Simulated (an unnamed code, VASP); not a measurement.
**C in two plane-wave programs**

One calculation is typed for both programs; each brings its own data sets. How far apart do they land? The cell is taken from a series of runs on this material, whose earlier steps may have relaxed, scaled, displaced or heated it; both programs get it as it stands.

Program: the unnamed code. Level of theory: plane waves, with VASP 6.6.1 beside it; PBEsol. Results are calculated unless marked as measured.

### 1. The structure

The cell holds 2 atoms: 2 C. Cell: a = 2.459 Å, b = 2.514 Å, c = 23.800 Å, α = 90.0°, β = 90.0°, γ = 119.3°. Vacuum lies along c.

Structure file:

```cif
data_structure
_symmetry_space_group_name_H-M 'P 1'
_symmetry_Int_Tables_number 1
_cell_length_a 2.4586
_cell_length_b 2.5142
_cell_length_c 23.8000
_cell_angle_alpha 90.000
_cell_angle_beta 90.000
_cell_angle_gamma 119.272
_cell_volume 128.33
loop_
_atom_site_label
_atom_site_type_symbol
_atom_site_fract_x
_atom_site_fract_y
_atom_site_fract_z
_atom_site_occupancy
C1 C 0.33384 0.66768 0.42017 1
C2 C 0.66616 0.33232 0.42017 1
```

### 2. The unnamed code: zone-centre phonons, PBEsol, pair 1

The unnamed code runs on its PAW soft_1 files.

Second derivatives magnify differences that forces hide, and they need a tight electronic threshold.

input.yaml reads:

```yaml
crystal:
  lattice:
    - [2.458648963, 0.0, 0.0]
    - [-1.2293244815, 2.1931300347, 0.0]
    - [0.0, 0.0, 23.8]
  atoms:
    - { symbol: C, position: [0.3338412054, 0.6676824108, 0.4201680672] }
    - { symbol: C, position: [0.6661587946, 0.3323175892, 0.4201680672] }
  periodic: [true, true, false]
kpoints:
  mp_grid: { grid: [24, 24, 1] }
hamiltonian:
  xc: pbesol
  pseudopotentials: { kind: paw, paw: { folder: soft_1 }, xc_functional: pbe }
scf:
  occupations: { method: fixed }
output:
  eigenvalues: true
phonons:
  method: dfpt
```

Run with:

```sh
$ dft run input.yaml --threads 4 --pin off --max-ram 16384MiB --backend cpu --events-out ev --progress --plain --runs-dir out
```

Numbers of over 12 decimals in the logs are rounded to 6 here.

Log:

```text
Warning: crystal.symmetry: narrowed to the stabiliser of the run's FFT grids — unitary ops 8 → 4. A phonons.method: dfpt run fills in the rows of the dynamical matrix that it does not solve by its symmetry operations, which is exact only for operations that map its FFT grids onto themselves: filled in by any other, the frequencies could depend on the order in which like atoms are typed, or, by more than the grids' own error, on where the crystal sits among the grids' points. Excluded: 4 operations. The run can therefore solve more perturbations, solve them on more k-points, or both, and cost more. [rest of the remark cut]
Engine: dft, aarch64-unknown-linux-gnu
Pseudopotentials: kind: paw
Pseudopotential: C, paw, valence charge 4, recommended cutoff 420 eV (normal), soft_1/C.paw
Functional definition: PBEsol
  exchange = pbesol_x
  correlation = pbesol_c
Crystal: 2 atoms, lattice volume = 128.333 Å³
Basis set: ecut = 420 eV, 2473 PW (Γ), exchange–correlation on 36×36×320 points (8 copies of the dense FFT grid, shifted against one another)
Bands: 8, of which v1, the nominal top of the filled ones, is band 4 counted from 1 (3 counted from 0)
Symmetry: 8 space group operations
k-points: 157 of 576 (irreducible under 2 space group operations, time reversal used)
Non-local potential: C, projectors of the file, l = 0: 2, l = 1: 2, l = 2: 1
PAW form: soft (Blöchl's): semilocal exchange-correlation on the pseudo side does not see the compensation charge
PAW frozen core: C, regenerated for the run's functional, and the local potential with it (the file was generated under x = pbe(κ = 0.804, μ = 0.219515), c = pbe(β = 0.066725))
PAW one-centre angular grid: C, 110 points (default); XC on 64 Gauss nodes
Initial density: superposition of atomic densities (neutral atoms: chi_scale 0, normalization atom)
Initial wavefunctions: pseudopotential atomic-orbital guess
Functional: x = pbesol(κ = 0.804, μ = 0.123457), c = pbesol(β = 0.046)
SCF iter   1: F=—  HF=-494.339185 eV  |F-HF|=—  |Δ(HF+E_count)|=         —  Δρ=4.47e-2  dr2=2.30e0  ethr=3.10e-3  ⟨swp⟩=6.8  Hψ=10488  notcnv=0  defer=265
preconditioner: auto → none  [insulator: Δε(μ)=0.350 eV  Ē_g=18.165 eV  n_scr=12 (ndim 8)  ℏωp=9.3 eV  f_vac=0.800  ε∞_Penn≈1.3]
SCF iter   2: F=—  HF=-493.389392 eV  |F-HF|=—  |Δ(HF+E_count)|=   9.50e-1  Δρ=1.62e-2  dr2=1.90e-1  ethr=3.10e-3  ⟨swp⟩=3.7  Hψ=4108  notcnv=0  defer=289
SCF iter   3: F=—  HF=-493.328505 eV  |F-HF|=—  |Δ(HF+E_count)|=   6.09e-2  Δρ=3.11e-3  dr2=3.93e-3  ethr=2.38e-3  ⟨swp⟩=3.4  Hψ=3002  notcnv=0  defer=299
SCF iter   4: F=—  HF=-493.328505 eV  |F-HF|=—  |Δ(HF+E_count)|=   7.28e-7  Δρ=1.63e-4  dr2=5.18e-5  ethr=4.91e-5  ⟨swp⟩=3.5  Hψ=3224  notcnv=0  defer=312
SCF iter   5: F=—  HF=-493.328495 eV  |F-HF|=—  |Δ(HF+E_count)|=   9.89e-6  Δρ=3.94e-5  dr2=8.63e-7  ethr=6.47e-7  ⟨swp⟩=3.2  Hψ=2460  notcnv=0  defer=312
SCF iter   6: F=—  HF=-493.328496 eV  |F-HF|=—  |Δ(HF+E_count)|=   1.43e-6  Δρ=6.62e-6  dr2=4.84e-8  ethr=1.08e-8  ⟨swp⟩=2.9  Hψ=2138  notcnv=0  defer=312
SCF iter   7: F=—  HF=-493.328496 eV  |F-HF|=—  |Δ(HF+E_count)|=   1.13e-8  Δρ=1.00e-6  dr2=1.04e-9  ethr=6.04e-10  ⟨swp⟩=3.1  Hψ=2199  notcnv=0  defer=312
SCF iter   8: F=-493.328496 eV  HF=-493.328496 eV  |F-HF|=3.25e-11  |Δ(HF+E_count)|=  3.95e-10  Δρ=2.27e-7  dr2=4.60e-11  ethr=1.25e-12  ⟨swp⟩=16.9  Hψ=14188  notcnv=0
SCF 1 converged in 8 iterations: F = -493.328496 eV  dr2 = 4.60e-11
  greatest PAW one-centre occupation: 0.664 electrons in one spin orbital (limit 2), on the C atom at site 1 (counted from 0), in its partial waves of l = 0
DFPT response loops at Γ: preconditioner auto → none (the input reference at scf.mixing.eps_inf says where Resta's filter doesn't serve); β = 0.50; Broyden in place of MSR1
SCF converged after 8 iterations
Free energy (F): -493.328496 eV
Harris-Foulkes:  -493.328496 eV  (|F-HF|=3.25e-11)
Internal energy: -493.328496 eV  (E = F + TS)
E sigma→0 (E₀):  -493.328496 eV
Fermi energy:    -4.583073 eV
--- Per-component energies (eV) ---
  E_band       = -107.388037
  E_kinetic    = 174.362471
  E_local      = -5987.635586  (includes V_loc(G=0)·N_el)
  E_nonlocal   = 46.643997
  E_hartree    = 2894.533736
  E_xc         = -92.421651
  E_vxc        = -114.196246  (∫ρ·V_xc dr)
  E_paw        = -192.176668  (= ΣΔE_a)
  E_vpaw       = -15.630359  (= ΣTr[D̂ρ^β])
  E_aug_tail   = 0.000032  (compensation charges beyond the density's cutoff)
  E_ewald      = 2663.322972
  E_core_change = 0.042201  (= ΣΔE_core)
  E_smearing   = -0.000000  (= −TS)
  E_closure    = -0.000000  (closes the sum)
  Σ components = -493.328496   (vs F -493.328496, Δ=0.00e0)
--- Band table (eV; the first three rows and the last of 157) ---
  k-point 0: bands = ["-23.6378", "-11.8460", "-7.5840", "-7.3064", "-0.9187 (-0.9190°)", "-0.1531 (-0.1726°)", "0.4960", "0.7711"]
  k-point 1: bands = ["-23.5989", "-11.7996", "-7.7593", "-7.3860", "-0.8661 (-0.8665°)", "-0.0996 (-0.1190°)", "0.5499", "0.8248"]
  k-point 2: bands = ["-23.4822", "-11.6608", "-8.2544", "-7.6090", "-0.7085 (-0.7088°)", "0.0610 (0.0418°)", "0.7117", "0.9860"]
  k-point 156: bands = ["-19.3020", "-14.9865", "-13.1953", "-6.9508", "-1.7771", "5.0732 (5.0731°)", "5.6822", "6.6713"]
  ° read free of the cell's end (the report's vacuum.weakly_bound_levels)
--- Phonons (Γ-DFPT): 3 representative perturbations + reference, on 157 of 576 k-points (Σ response iterations 15) ---
  ASR residual: 3.896e-4 → 0.000e0 eV/Å²; symmetrization residual: 1.697e-6 eV/Å²
  The last average, over the group as it would stand without the narrowing to the FFT grids, took up to 2.132e-14 eV/Å² of the zone centre's force constants
  ASR residual per site (eV/Å²): 3.90e-4 3.90e-4
  Γ frequencies (cm⁻¹): 0.00 0.00 0.00 878.46 1481.77 1498.59
  non-analytic LO–TO correction: not included (Born effective charges unavailable; polar crystals: no LO–TO splitting at Γ)
```

Elapsed: 19 s, on 4 threads of Arm Neoverse V1, shared host; peak memory 0.71 GiB.

### 3. VASP: zone-centre phonons, PBEsol, pair 1

The same cell, functional and mesh now go to VASP, with its own data sets.

Lines of VASP's logs that name or quote its potential files are left out.

INCAR reads:

```
SYSTEM = C
PREC = Accurate
ENCUT = 600
EDIFF = 1E-08
NELM = 120
ISMEAR = 0
SIGMA = 0.01
LREAL = .FALSE.
ALGO = Normal
GGA = PS
NBANDS = 10
LORBIT = 11
LWAVE = .FALSE.
LCHARG = .FALSE.
ISIF = 2
IBRION = 8
LASPH = .TRUE.
GGA_COMPAT = .FALSE.
EFERMI = MIDGAP
NELMDL = -8
KPAR = 2
```

POSCAR reads:

```
C
1.0
    2.4586489630      0.0000000000      0.0000000000
   -1.2293244815      2.1931300347      0.0000000000
    0.0000000000      0.0000000000     23.8000000000
C
2
Direct
    0.3338412054      0.6676824108      0.4201680672
    0.6661587946      0.3323175892      0.4201680672
```

KPOINTS reads:

```
Automatic mesh
0
Gamma
24 24 1
0 0 0
```

The projector-augmented-wave data sets are C (PBE family, release 64).

Run with:

```sh
$ mpirun -np 2 vasp_std
```

Log:

```text
[banner, memory and clock lines left out]
running    2 mpi-ranks, on    1 nodes
 distrk:  each k-point on    1 cores,    2 groups
 distr:  one band on    1 cores,    1 groups

 POSCAR found type information on POSCAR C
 POSCAR found :  1 types and       2 ions
|                                                                             |
|               ----> ADVICE to this user running VASP <----                  |
|                                                                             |
|     You enforced a specific xc type in the INCAR file but a different       |
|     [... a line on the potential file left out ...]
|     I HOPE YOU KNOW WHAT YOU ARE DOING!                                     |
|                                                                             |

 LDA part: xc-table for (Slater+PW92), standard interpolation
 POSCAR, INCAR and KPOINTS ok, starting setup
 FFT: planning ... GRIDC
 FFT: planning ... GRID_SOFT
 FFT: planning ... GRID
 WAVECAR not read
 entering main loop
       N       E                     dE             d eps       ncg     rms          rms(c)
DAV:   1     0.631126233382E+02    0.63113E+02   -0.33049E+03  3156   0.632E+02
DAV:   2    -0.141635825146E+02   -0.77276E+02   -0.62798E+02  4456   0.117E+02
DAV:   3    -0.202925335416E+02   -0.61290E+01   -0.61206E+01  4336   0.481E+01
DAV:   4    -0.203651912700E+02   -0.72658E-01   -0.72647E-01  5028   0.583E+00
DAV:   5    -0.203655411789E+02   -0.34991E-03   -0.34978E-03  4676   0.314E-01
DAV:   6    -0.203655436786E+02   -0.24997E-05   -0.24770E-05  4916   0.208E-02
DAV:   7    -0.203655437523E+02   -0.73697E-07   -0.73693E-07  4740   0.183E-03
DAV:   8    -0.203655437525E+02   -0.26466E-09   -0.25449E-09  5110   0.124E-04    0.605E+00
DAV:   9    -0.195561402647E+02    0.80940E+00   -0.73890E-01  3638   0.505E+00    0.351E+00
DAV:  10    -0.192462658947E+02    0.30987E+00   -0.10037E+00  4128   0.583E+00    0.814E-01
DAV:  11    -0.192427668426E+02    0.34991E-02   -0.23853E-02  4034   0.101E+00    0.104E-01
DAV:  12    -0.192420476187E+02    0.71922E-03   -0.68034E-04  4674   0.160E-01    0.753E-02
DAV:  13    -0.192404393297E+02    0.16083E-02   -0.32375E-03  3988   0.233E-01    0.618E-02
DAV:  14    -0.192406849625E+02   -0.24563E-03   -0.97161E-05  4188   0.548E-02    0.293E-02
[...]
DAV:  18    -0.192421403760E+02   -0.14964E-03   -0.12742E-05  3872   0.125E-02    0.109E-03
DAV:  19    -0.192421567749E+02   -0.16399E-04   -0.21344E-07  4260   0.224E-03    0.794E-04
DAV:  20    -0.192421721121E+02   -0.15337E-04   -0.26960E-07  3574   0.222E-03    0.777E-04
DAV:  21    -0.192421735441E+02   -0.14320E-05   -0.10792E-08  4284   0.539E-04    0.162E-04
DAV:  22    -0.192421750797E+02   -0.15356E-05   -0.17202E-08  3438   0.509E-04    0.160E-04
DAV:  23    -0.192421752261E+02   -0.14638E-06   -0.86982E-10  4058   0.143E-04    0.371E-05
DAV:  24    -0.192421752757E+02   -0.49620E-07   -0.45704E-10  3538   0.918E-05    0.101E-05
DAV:  25    -0.192421752809E+02   -0.51962E-08   -0.20998E-11  4020   0.258E-05
   1 F= -.19242175E+02 E0= -.19242175E+02  d E =-.209275-109
 Linear response reoptimize wavefunctions to high precision
DAV:   1    -0.192421752831E+02   -0.21673E-08   -0.34828E-12  3380   0.212E-05
DAV:   2    -0.192421752831E+02   -0.34106E-11    0.51522E-12  4866   0.117E-06
 Linear response DOF=           3
 Linear response progress:
  Degree of freedom:   1/  3
       N       E                     dE             d eps       ncg     rms          rms(c)
RMM:   1    -0.126815986144E+00   -0.12682E+00    0.64379E-03 12596   0.224E+00
RMM:   2    -0.117149215087E+00    0.96668E-02   -0.46760E-03 11026   0.479E-01    0.223E-01
RMM:   3    -0.117173508197E+00   -0.24293E-04   -0.77016E-04  8757   0.184E-01    0.122E-01
RMM:   4    -0.118104675825E+00   -0.93117E-03   -0.73220E-04  8753   0.178E-01    0.131E-02
RMM:   5    -0.118020460853E+00    0.84215E-04   -0.27942E-05  9511   0.286E-02    0.245E-03
RMM:   6    -0.118017089885E+00    0.33710E-05   -0.39863E-06  9873   0.483E-03    0.672E-04
RMM:   7    -0.118010164117E+00    0.69258E-05   -0.12693E-06 10941   0.153E-03    0.219E-04
RMM:   8    -0.118011444617E+00   -0.12805E-05   -0.43508E-07 10984   0.654E-04    0.453E-05
RMM:   9    -0.118011067502E+00    0.37712E-06   -0.22781E-07 12161   0.319E-04    0.841E-06
RMM:  10    -0.118011129565E+00   -0.62063E-07   -0.29033E-07 12443   0.214E-04    0.532E-06
RMM:  11    -0.118011093094E+00    0.36471E-07   -0.15329E-07 12814   0.190E-04    0.109E-06
RMM:  12    -0.118011100345E+00   -0.72515E-08   -0.13064E-07 12295   0.180E-04    0.842E-07
RMM:  13    -0.118011092030E+00    0.83156E-08   -0.14846E-08 12778   0.178E-04    0.234E-07
 first order change of Fermi-energy  -0.55523E-04
 force on displaced ion       1 direction 1 : -49.822  -0.008   0.000
 Linear response progress:
  Degree of freedom:   2/  3
       N       E                     dE             d eps       ncg     rms          rms(c)
RMM:   1    -0.122189428567E+00   -0.12219E+00    0.35109E-02  6629   0.219E+00
RMM:   2    -0.116007012200E+00    0.61824E-02   -0.51883E-03  6036   0.488E-01    0.219E-01
RMM:   3    -0.116067679186E+00   -0.60667E-04   -0.71039E-04  4690   0.183E-01    0.119E-01
RMM:   4    -0.116912283960E+00   -0.84460E-03   -0.66072E-04  5331   0.170E-01    0.130E-02
RMM:   5    -0.116881570048E+00    0.30714E-04   -0.14674E-05  6046   0.272E-02    0.610E-03
RMM:   6    -0.116831241470E+00    0.50329E-04   -0.10728E-06  5919   0.785E-03    0.705E-04
RMM:   7    -0.116827533736E+00    0.37077E-05   -0.22351E-07  6228   0.176E-03    0.273E-04
RMM:   8    -0.116827137531E+00    0.39621E-06   -0.12465E-07  6121   0.623E-04    0.677E-05
RMM:   9    -0.116826636997E+00    0.50053E-06   -0.89959E-08  6575   0.321E-04    0.337E-05
RMM:  10    -0.116826846793E+00   -0.20980E-06   -0.68864E-08  6986   0.305E-04    0.217E-05
RMM:  11    -0.116826558115E+00    0.28868E-06    0.31069E-08  7084   0.283E-04    0.168E-05
RMM:  12    -0.116826732516E+00   -0.17440E-06   -0.86207E-07  7114   0.235E-04    0.594E-06
RMM:  13    -0.116826688085E+00    0.44431E-07    0.10994E-07  7167   0.218E-04    0.340E-06
RMM:  14    -0.116826694207E+00   -0.61223E-08   -0.36528E-07  7187   0.195E-04    0.239E-06
RMM:  15    -0.116826704810E+00   -0.10603E-07    0.13950E-07  7158   0.195E-04    0.814E-07
RMM:  16    -0.116826700091E+00    0.47185E-08    0.82103E-08  7137   0.180E-04    0.676E-07
 first order change of Fermi-energy  -0.12453E+00
 force on displaced ion       1 direction 2 :   0.000 -48.741   0.000
 Linear response progress:
  Degree of freedom:   3/  3
       N       E                     dE             d eps       ncg     rms          rms(c)
RMM:   1    -0.147131839620E+00   -0.14713E+00    0.55510E-02  5637   0.202E+00
RMM:   2    -0.147550417230E+00   -0.41858E-03   -0.21463E-03  5526   0.306E-01    0.175E-01
RMM:   3    -0.147401453480E+00    0.14896E-03   -0.58105E-04  6000   0.152E-01    0.915E-02
RMM:   4    -0.147618238332E+00   -0.21678E-03   -0.29224E-04  5945   0.106E-01    0.163E-02
RMM:   5    -0.147463278636E+00    0.15496E-03   -0.26959E-05  5795   0.290E-02    0.247E-03
RMM:   6    -0.147459823209E+00    0.34554E-05   -0.64382E-07  5932   0.495E-03    0.100E-03
RMM:   7    -0.147452052889E+00    0.77703E-05   -0.22973E-07  6334   0.204E-03    0.287E-04
RMM:   8    -0.147461208438E+00   -0.91555E-05   -0.20084E-07  6331   0.129E-03    0.187E-04
RMM:   9    -0.147459751508E+00    0.14569E-05   -0.13829E-07  6334   0.598E-04    0.100E-04
RMM:  10    -0.147460362045E+00   -0.61054E-06   -0.16709E-07  6948   0.727E-04    0.347E-05
RMM:  11    -0.147460449218E+00   -0.87174E-07   -0.12968E-07  7193   0.363E-04    0.247E-05
RMM:  12    -0.147460425726E+00    0.23492E-07   -0.12714E-07  7138   0.353E-04    0.923E-06
RMM:  13    -0.147460409887E+00    0.15839E-07   -0.83625E-08  7185   0.273E-04    0.462E-06
RMM:  14    -0.147460441517E+00   -0.31630E-07    0.16420E-07  7191   0.212E-04    0.284E-06
RMM:  15    -0.147460431782E+00    0.97349E-08   -0.28804E-07  7062   0.215E-04    0.142E-06
RMM:  16    -0.147460438531E+00   -0.67485E-08   -0.21587E-08  7135   0.196E-04    0.109E-06
 first order change of Fermi-energy  -0.20656E-03
 force on displaced ion       1 direction 3 :   0.000   0.001 -16.956
 Linear response finished
```

(Continued in part 2 of 2.)

[Lines on the potential files, build, host, timing and source positions are cut from VASP's logs without a mark.]

[Logs are printed without paths, hosts, clocks, repeated set-up lines and the standing remarks that a program may print on its own settings, such as how far it seeks lower states.]

[Hosts, paths, dates, database ids (printed as entryN), source tags and the programs' standing remarks are cut or masked in the printed files.]

[VASP runs that did not converge can be left out without a line of their own.]
